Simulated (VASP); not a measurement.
Calculation: PBE GGA, VASP's PBE PAW potentials (set 64) (plane waves; VASP).

VASP input:

### POSCAR
```
Si
1
    0.0000000000     2.7342071091     2.7342071091
    2.7342071091     0.0000000000     2.7342071091
    2.7342071091     2.7342071091     0.0000000000
Si
2
Direct
  0.0000000000   0.0000000000   0.0000000000
  0.2637151278   0.2362848722   0.2362848722
```

KPOINTS:
```
Automatic mesh
0
Gamma
8 8 8
0 0 0
```

INCAR:
```
! general
SYSTEM=Si
PREC  =Accurate
ENCUT =480
LREAL =.FALSE.
LASPH =.TRUE.

! electronic loop
EDIFF =1E-7
NELM  =100
ALGO  =Normal

! smearing
ISMEAR=0
SIGMA =0.05

! functional
GGA   =PE

! ions
ISIF  =2

! output
LWAVE =.FALSE.
LCHARG=.FALSE.
```

POTCAR, in this order: Si (PBE.64 set). Program: vasp_std.

What does the run give for the energy per atom (σ→0), largest force?

```yaml
energy per atom (σ→0): -5.405 eV/atom
largest_force: 0.975 eV/Å
```

**OSZICAR**
```
...
DAV:   5    -0.109795239966E+02   -0.14446E-05   -0.14446E-05  1952   0.200E-02    0.476E+00
DAV:   6    -0.108622396519E+02    0.11728E+00   -0.76633E-02  1824   0.145E+00    0.291E+00
DAV:   7    -0.108081147087E+02    0.54125E-01   -0.14717E-01  1904   0.214E+00    0.176E-01
DAV:   8    -0.108092208793E+02   -0.11062E-02   -0.39411E-03  1768   0.476E-01    0.734E-02
DAV:   9    -0.108094159004E+02   -0.19502E-03   -0.19198E-04  2240   0.109E-01    0.564E-02
DAV:  10    -0.108094433695E+02   -0.27469E-04   -0.30903E-05  1768   0.416E-02    0.709E-03
DAV:  11    -0.108094433074E+02    0.62142E-07   -0.85663E-07  2464   0.640E-03
   1 F= -.10809443E+02 E0= -.10809443E+02  d E =-.158726E-05
```

The compound is Si in the diamond structure. This cell was strained or had an atom moved on purpose.
